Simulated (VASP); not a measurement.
Computed with PBE GGA, VASP's PBE PAW potentials (set 64) (plane waves; VASP 6.6.1).

VASP input:

**POSCAR**
```
P in layer 5 of a Ge(100) film
31.3220
  0.2600686418   0.0000000000   0.0000000000
  0.0000000000   0.2600686418   0.0000000000
  0.0000000000   0.0000000000   1.0000000000
Ge P H
43 1 16
Direct
  0.0000780245   0.9998721600   0.2703923664
  0.2499853951   0.0000573981   0.3156730360
  0.2499987037   0.2500062597   0.3619707837
  0.0001815631   0.2499618912   0.4078829699
  0.9991110343   0.0015125311   0.4541178229
  0.2504015613   0.0037571263   0.5009619242
  0.0029723235   0.2502649138   0.5914022118
  0.0015645121   0.9990527177   0.6380692395
  0.2499408570   0.0001830868   0.6845293245
  0.2500046773   0.2500137960   0.7295492867
  0.0000713819   0.5001404349   0.2703910369
  0.2499850744   0.4999486882   0.3156716939
  0.2500564543   0.7500086113   0.3618613216
  0.0020567241   0.7500117905   0.4081873772
  0.9990088318   0.4984771248   0.4541077838
  0.2503795826   0.4974457487   0.5008098379
  0.2500142719   0.7500928016   0.5468209708
  0.9995041270   0.7499482363   0.5919330940
  0.0014031270   0.5010520984   0.6380569708
  0.2499431776   0.4998158494   0.6845126450
  0.2500364755   0.7499937618   0.7295974638
  0.4999161302   0.9998778676   0.2703953796
  0.7500188228   0.0003798113   0.3156337772
  0.7499893154   0.2500318947   0.3620373101
  0.4998205260   0.2499642997   0.4079057750
  0.5009495279   0.0014076699   0.4540738227
  0.7499174190   0.9993787927   0.5000293339
  0.7503126850   0.2500329075   0.5451070797
  0.4990944801   0.2502116448   0.5916823351
  0.4984517644   0.9989109889   0.6380956797
  0.7500073685   0.0018070223   0.6841682338
  0.7499902592   0.2500488451   0.7296340680
  0.4999225506   0.5001346433   0.2703942089
  0.7500189207   0.4996090233   0.3156310903
  0.7499448533   0.7500000946   0.3620380905
  0.4980698876   0.7500101663   0.4081688735
  0.5010381248   0.4986196298   0.4540628308
  0.7499155443   0.5006277292   0.5000506134
  0.7500039825   0.7500103720   0.5459712368
  0.5004824910   0.7499461619   0.5919256602
  0.4985600486   0.5010715923   0.6381082888
  0.7500066275   0.4982731767   0.6841776248
  0.7499908301   0.7499597669   0.7294288633
  0.2506101465   0.2504778669   0.5462775750
  0.9999479243   0.1495177177   0.2396968068
  0.9999736263   0.8504144771   0.2396604967
  0.3991712145   0.2499978275   0.7603105677
  0.1008276532   0.2499981833   0.7603091006
  0.9999744068   0.6495927834   0.2396589781
  0.9999481331   0.3504862433   0.2396982600
  0.3991984601   0.7500031934   0.7603252180
  0.1008151927   0.7500028787   0.7603148390
  0.5000496000   0.1495212609   0.2396969818
  0.5000223554   0.8504142251   0.2396607164
  0.8992679536   0.2499939563   0.7602957718
  0.6007209009   0.2499936857   0.7602981332
  0.5000215985   0.6495929819   0.2396593686
  0.5000493580   0.3504826178   0.2396985473
  0.8994739398   0.7500171517   0.7602452548
  0.6004904970   0.7500168224   0.7602510470
```

**INCAR**
```
! general
SYSTEM =P in layer 5 of a Ge(100) film
PREC   =Normal
ENCUT  =450
LREAL  =Auto
LASPH  =.TRUE.
SYMPREC=1E-4

! electronic loop
EDIFF  =1E-6
NELM   =100
NELMIN =4
ALGO   =Normal
LMAXMIX=4

! smearing
ISMEAR =0
SIGMA  =0.05

! functional
GGA    =PE

! spin
ISPIN  =2
MAGMOM =60*0.0167
NUPDOWN=1

! output
LWAVE  =.FALSE.
LCHARG =.FALSE.
LORBIT =11
LVHAR  =.TRUE.

! other
LDIPOL =.TRUE.
IDIPOL =3
DIPOL  =0.5 0.5 0.5
```

**KPOINTS**
```
Automatic mesh
0
G
 3 3 1
0 0 0
```

POTCAR, in this order: Ge P H (PBE.64 set). Program: vasp_std. Read from the step before: WAVECAR.

The resulting files:

### OUTCAR
```
 ion  position               nearest neighbor table
   1  0.000  1.000  0.270-  46 1.55  45 1.55   2 2.48  23 2.48
   2  0.250  0.000  0.316-   1 2.48  22 2.48  13 2.50   3 2.50
   3  0.250  0.250  0.362-   4 2.49  25 2.49  12 2.50   2 2.50
   4  0.000  0.250  0.408-   5 2.49  15 2.49   3 2.49  24 2.49
   5  0.999  0.002  0.454-  27 2.49   4 2.49  14 2.50   6 2.52
   6  0.250  0.004  0.501-  44 2.46  26 2.51  17 2.52   5 2.52
   7  0.003  0.250  0.591-  44 2.46  19 2.51   8 2.51  28 2.52
   8  0.002  0.999  0.638-  18 2.49   9 2.49  31 2.51   7 2.51
   9  0.250  0.000  0.685-  10 2.48  21 2.48   8 2.49  30 2.49
  10  0.250  0.250  0.730-  47 1.55  48 1.55   9 2.48  20 2.48
  11  0.000  0.500  0.270-  49 1.55  50 1.55  12 2.48  34 2.48
  12  0.250  0.500  0.316-  11 2.48  33 2.48  13 2.50   3 2.50
  13  0.250  0.750  0.362-  36 2.49  14 2.49   2 2.50  12 2.50
  14  0.002  0.750  0.408-  13 2.49   5 2.50  15 2.50  35 2.51
  15  0.999  0.498  0.454-  38 2.49   4 2.49  14 2.50  16 2.52
  16  0.250  0.497  0.501-  44 2.46  17 2.51  37 2.51  15 2.52
  17  0.250  0.750  0.547-  40 2.48  18 2.48  16 2.51   6 2.52
  18  1.000  0.750  0.592-  17 2.48  19 2.49  39 2.49   8 2.49
  19  0.001  0.501  0.638-  18 2.49  20 2.49  42 2.51   7 2.51
  20  0.250  0.500  0.685-  10 2.48  21 2.48  41 2.49  19 2.49
  21  0.250  0.750  0.730-  51 1.55  52 1.55   9 2.48  20 2.48
  22  0.500  1.000  0.270-  54 1.55  53 1.55   2 2.48  23 2.48
  23  0.750  0.000  0.316-   1 2.48  22 2.48  24 2.50  35 2.50
  24  0.750  0.250  0.362-   4 2.49  25 2.49  34 2.50  23 2.50
...
```

OSZICAR:
```
       N       E                     dE             d eps       ncg     rms          rms(c)
DAV:   1    -0.246770257298E+03   -0.24677E+03   -0.14452E-04  3744   0.883E-02    0.144E-02
DAV:   2    -0.246770224595E+03    0.32702E-04   -0.29934E-04  3584   0.149E-01    0.143E-02
DAV:   3    -0.246770164786E+03    0.59809E-04   -0.56169E-05  3320   0.675E-02    0.266E-03
DAV:   4    -0.246770164718E+03    0.68855E-07   -0.15902E-05  3032   0.830E-03    0.262E-03
DAV:   5    -0.246770164438E+03    0.27982E-06   -0.18623E-06  2152   0.292E-03
   1 F= -.24677016E+03 E0= -.24676885E+03  d E =-.262846E-02  mag=     1.0000
```

**OUTCAR**
```
------------------------ aborting loop because EDIFF is reached ----------------------------------------
  FORCE on cell =-STRESS in cart. coord.  units (eV):
  Direction    XX          YY          ZZ          XY          YZ          ZX
  --------------------------------------------------------------------------------------
  Total       11.6391969     11.3704166     -3.7095599     -0.0042618      0.0119102     -0.0684661
  in kB        8.9724110      8.7652140     -2.8596214     -0.0032853      0.0091813     -0.0527790
  external PRESSURE =       4.9593346 kB  Pullay stress =       0.0000000 kB
  volume of cell :     2078.38
      direct lattice vectors                 reciprocal lattice vectors
     8.145870000  0.000000000  0.000000000     0.122761596  0.000000000  0.000000000
     0.000000000  8.145870000  0.000000000     0.000000000  0.122761596  0.000000000
     0.000000000  0.000000000 31.322000000     0.000000000  0.000000000  0.031926441
 POSITION                                       TOTAL-FORCE (eV/Angst)
 -----------------------------------------------------------------------------------
      0.00064      8.14483      8.46923        -0.003343     -0.003493      0.011610
      2.03635      0.00047      9.88751         0.001616      0.001918     -0.000340
      2.03646      2.03652     11.33765         0.000939     -0.000251     -0.068174
      0.00148      2.03616     12.77571        -0.012299     -0.001085     -0.033795
      8.13863      0.01232     14.22388         0.085297      0.003759      0.023628
      2.03974      0.03061     15.69113        -0.024946     -0.044242     -0.021384
      0.02421      2.03863     18.52390        -0.045490     -0.012170      0.012652
      0.01274      8.13815     19.98560        -0.010209      0.055514     -0.011912
      2.03599      0.00149     21.44083         0.000834     -0.026258      0.039672
      2.03651      2.03658     22.85094        -0.000845     -0.000263     -0.012859
      0.00058      4.07408      8.46919        -0.002613      0.002470      0.011436
      2.03635      4.07252      9.88747         0.001643     -0.002034     -0.000232
      2.03693      6.10947     11.33422        -0.001213     -0.001032     -0.097802
      0.01675      6.10950     12.78525        -0.001985     -0.001174      0.038761
      8.13780      4.06053     14.22356         0.079283      0.004710      0.025447
      2.03956      4.05213     15.68637        -0.016962      0.004346      0.001911
      2.03658      6.11016     17.12753        -0.002530      0.005189     -0.018775
      8.14183      6.10898     18.54053        -0.014630      0.015880      0.091171
      0.01143      4.08151     19.98522         0.007797     -0.051950      0.002785
      2.03600      4.07143     21.44031        -0.003209      0.026265      0.036081
      2.03676      6.10935     22.85245        -0.000292     -0.001566     -0.041004
      4.07225      8.14488      8.46932         0.003915     -0.003190      0.011311
      6.10956      0.00309      9.88628        -0.002167      0.002915      0.033432
      6.10932      2.03673     11.33973        -0.000387     -0.001527     -0.071052
      4.07147      2.03618     12.77642         0.011688      0.000214     -0.049293
      4.08067      0.01147     14.22250        -0.066584      0.010957      0.027149
      6.10873      8.14081     15.66192         0.006397     -0.031749     -0.050288
      6.11195      2.03674     17.07384         0.025869     -0.001811      0.047312
      4.06556      2.03819     18.53267        -0.033480     -0.008342     -0.076742
      4.06032      8.13700     19.98643         0.011633      0.041618      0.002035
      6.10946      0.01472     21.42952         0.000408     -0.004891     -0.058912
      6.10932      2.03687     22.85360         0.000360     -0.001561     -0.002493
      4.07230      4.07403      8.46929         0.003161      0.002176      0.011158
      6.10956      4.06975      9.88620        -0.002169     -0.001964      0.032836
      6.10895      6.10940     11.33976         0.009150      0.001462      0.024317
      4.05721      6.10949     12.78467        -0.000816      0.000178      0.030051
      4.08139      4.06169     14.22216        -0.065715     -0.001025      0.020311
      6.10871      4.07805     15.66259         0.004719      0.031580     -0.053357
      6.10943      6.10949     17.10091        -0.000659      0.001177      0.008688
      4.07687      6.10896     18.54030         0.014389      0.010802      0.095276
      4.06121      4.08166     19.98683        -0.008380     -0.040921     -0.000217
      6.10946      4.05887     21.42981         0.000422      0.002296     -0.056818
      6.10933      6.10907     22.84717         0.002321      0.005569     -0.078576
      2.04144      2.04036     17.11051         0.043671      0.019825      0.063939
      8.14545      1.21795      7.50778         0.002031      0.024531      0.040883
      8.14566      6.92737      7.50665         0.001024     -0.028142      0.036920
      3.25160      2.03645     23.81445         0.047198     -0.000207     -0.023855
      0.82133      2.03645     23.81440        -0.046681     -0.000347     -0.023764
      8.14566      5.29150      7.50660         0.000856      0.027300      0.036752
      8.14545      2.85502      7.50783         0.001794     -0.025643      0.040855
      3.25182      6.10943     23.81491         0.063765     -0.000695     -0.005896
      0.82123      6.10943     23.81458        -0.061735     -0.000812     -0.007689
      4.07334      1.21798      7.50779        -0.001946      0.024226      0.040906
      4.07312      6.92736      7.50665        -0.000923     -0.027263      0.037715
      7.32532      2.03642     23.81398         0.059061     -0.000043     -0.015755
      4.89339      2.03642     23.81406        -0.059028      0.000224     -0.015747
      4.07311      5.29150      7.50661        -0.000750      0.026420      0.037539
      4.07334      2.85499      7.50784        -0.001704     -0.025325      0.040889
      7.32700      6.10954     23.81240         0.029054     -0.001283     -0.057712
      4.89152      6.10954     23.81258        -0.026610     -0.001260     -0.060989
 -----------------------------------------------------------------------------------
    total drift:                               -0.003682      0.035230     -0.179236
  FREE ENERGIE OF THE ION-ELECTRON SYSTEM (eV)
  ---------------------------------------------------
  free  energy   TOTEN  =      -246.7701644378 eV

  energy  without entropy=     -246.7675359814  energy(sigma->0) =     -246.76885021

 total charge

# of ion       s       p       d       tot
------------------------------------------
    1        1.103   1.362   0.080   2.546
    2        1.123   1.230   0.053   2.406
    3        1.131   1.210   0.055   2.396
    4        1.134   1.214   0.055   2.403
    5        1.138   1.202   0.054   2.394
    6        1.150   1.149   0.058   2.357
    7        1.148   1.152   0.058   2.358
    8        1.133   1.204   0.054   2.391
    9        1.123   1.235   0.054   2.412
   10        1.103   1.366   0.081   2.550
   11        1.103   1.362   0.080   2.546
   12        1.123   1.230   0.053   2.406
   13        1.129   1.214   0.055   2.399
   14        1.136   1.200   0.054   2.390
   15        1.138   1.203   0.054   2.394
   16        1.150   1.150   0.058   2.358
   17        1.142   1.201   0.054   2.398
   18        1.135   1.216   0.056   2.406
   19        1.133   1.205   0.054   2.392
   20        1.123   1.235   0.054   2.412
   21        1.103   1.365   0.081   2.549
   22        1.103   1.362   0.080   2.545
   23        1.124   1.228   0.053   2.405
   24        1.131   1.210   0.055   2.396
...
```
(Selected blocks of OUTCAR.)

This is a single-point run with the atoms held fixed. Its electronic loop converged, but forces of up to about 0.1 eV/Å remain, so the geometry is not fully relaxed.

The cell is a thin slab with vacuum, built from Ge (diamond).
